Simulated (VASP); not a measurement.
All values below come from PBEsol GGA, VASP's PBE PAW potentials (set 64) (plane waves; VASP).

VASP input:

### KPOINTS
```
Regular mesh
0
G
4 5 2
0 0 0
```

INCAR:
```
ALGO = Normal
EDIFF = 1E-6
ENCUT = 300
GGA = PS
ISIF = 2
ISMEAR = 0
LASPH = .True.
LCHARG = .False.
LMAXMIX = 6
LREAL = .False.
LWAVE = .False.
NELM = 100
PREC = Accurate
SIGMA = 0.01
SYSTEM = HfS3
```

POSCAR:
```
HfS3
5.1139870
  1.0000000000   0.0000000000   0.0000000000
  0.0000000000   0.7009880940   0.0000000000
 -0.2348813167   0.0000000000   1.7704403629
Hf S
2 6
direct
  0.2855800000   0.7500000000   0.6513600000
  0.7144200000   0.2500000000   0.3486400000
  0.8757300000   0.7500000000   0.1781800000
  0.1242700000   0.2500000000   0.8218200000
  0.2377000000   0.2500000000   0.4481000000
  0.7623000000   0.7500000000   0.5519000000
  0.5271600000   0.2500000000   0.8219500000
  0.4728400000   0.7500000000   0.1780500000
```

POTCAR, in this order: Hf_pv S (PBE.64 set). Program: vasp_std.

Output

File OSZICAR:
```
       N       E                     dE             d eps       ncg     rms          rms(c)
DAV:   1     0.251765453228E+03    0.25177E+03   -0.20892E+04  1284   0.999E+02
DAV:   2    -0.410394032825E+02   -0.29280E+03   -0.28856E+03  1554   0.260E+02
DAV:   3    -0.597628616469E+02   -0.18723E+02   -0.18616E+02  1487   0.617E+01
DAV:   4    -0.601674762404E+02   -0.40461E+00   -0.40379E+00  1560   0.106E+01
DAV:   5    -0.601770144727E+02   -0.95382E-02   -0.95317E-02  1559   0.145E+00    0.697E+01
DAV:   6    -0.575903882797E+02    0.25866E+01   -0.81562E+00  1399   0.105E+01    0.474E+01
DAV:   7    -0.574735240029E+02    0.11686E+00   -0.35908E+00  1564   0.872E+00    0.440E+00
DAV:   8    -0.573564092131E+02    0.11711E+00   -0.91309E-01  1394   0.435E+00    0.278E+00
DAV:   9    -0.573579285055E+02   -0.15193E-02   -0.89104E-02  1632   0.125E+00    0.110E+00
DAV:  10    -0.573568972222E+02    0.10313E-02   -0.17437E-02  1461   0.488E-01    0.979E-01
DAV:  11    -0.573564779035E+02    0.41932E-03   -0.39792E-03  1576   0.251E-01    0.117E-01
DAV:  12    -0.573564668407E+02    0.11063E-04   -0.17159E-04  1511   0.651E-02    0.454E-02
DAV:  13    -0.573564753736E+02   -0.85330E-05   -0.40069E-05  1592   0.269E-02    0.376E-02
DAV:  14    -0.573564786287E+02   -0.32551E-05   -0.11211E-05  1528   0.144E-02    0.413E-02
DAV:  15    -0.573564774828E+02    0.11459E-05   -0.42729E-06  1248   0.767E-03    0.731E-03
DAV:  16    -0.573564777058E+02   -0.22305E-06   -0.65513E-07   936   0.418E-03
   1 F= -.57356478E+02 E0= -.57356478E+02  d E =-.186632E-73
```

**OUTCAR**
```
------------------------ aborting loop because EDIFF is reached ----------------------------------------
  FORCE on cell =-STRESS in cart. coord.  units (eV):
  Direction    XX          YY          ZZ          XY          YZ          ZX
  --------------------------------------------------------------------------------------
  Total       -1.0170016     -1.5530186     -1.2947125      0.0000000      0.0000000      0.0228806
  in kB       -9.8166069    -14.9905109    -12.4972114      0.0000000      0.0000000      0.2208547
  external PRESSURE =     -12.4347764 kB  Pullay stress =       0.0000000 kB
  volume of cell :      165.99
      direct lattice vectors                 reciprocal lattice vectors
     5.113987000  0.000000000  0.000000000     0.195542147  0.000000000  0.025942245
     0.000000000  3.584844000  0.000000000     0.000000000  0.278952166  0.000000000
    -1.201180000  0.000000000  9.054009000     0.000000000  0.000000000  0.110448311
 POSITION                                       TOTAL-FORCE (eV/Angst)
 -----------------------------------------------------------------------------------
      0.67805      2.68863      5.89742        -0.001710      0.000000     -0.065914
      3.23476      0.89621      3.15659         0.001710      0.000000      0.065914
      4.26445      2.68863      1.61324         0.359671      0.000000      0.054314
     -0.35164      0.89621      7.44077        -0.359671      0.000000     -0.054314
      0.67735      0.89621      4.05710         0.004428     -0.000000     -0.126720
      3.23546      2.68863      4.99691        -0.004428      0.000000      0.126720
      1.70858      0.89621      7.44194         0.357579      0.000000     -0.043082
      2.20423      2.68863      1.61207        -0.357579      0.000000      0.043082
 -----------------------------------------------------------------------------------
    total drift:                                0.000000     -0.000000     -0.000000
  FREE ENERGIE OF THE ION-ELECTRON SYSTEM (eV)
  ---------------------------------------------------
  free  energy   TOTEN  =       -57.3564777058 eV

  energy  without entropy=      -57.3564777058  energy(sigma->0) =      -57.35647771
```
(Selected blocks of OUTCAR.)

At this cut-off the stress carries a Pulay error, which pulls relaxed volumes low.

The structure comes from a computed database's HfS3 entry; how it stands against other phases isn't given here. The cell was not relaxed at this level. The run is one of a series of settings (GGA = PS, POTCAR Hf_pv S (PBE.64 set) against the base run), some of them coarse on purpose.
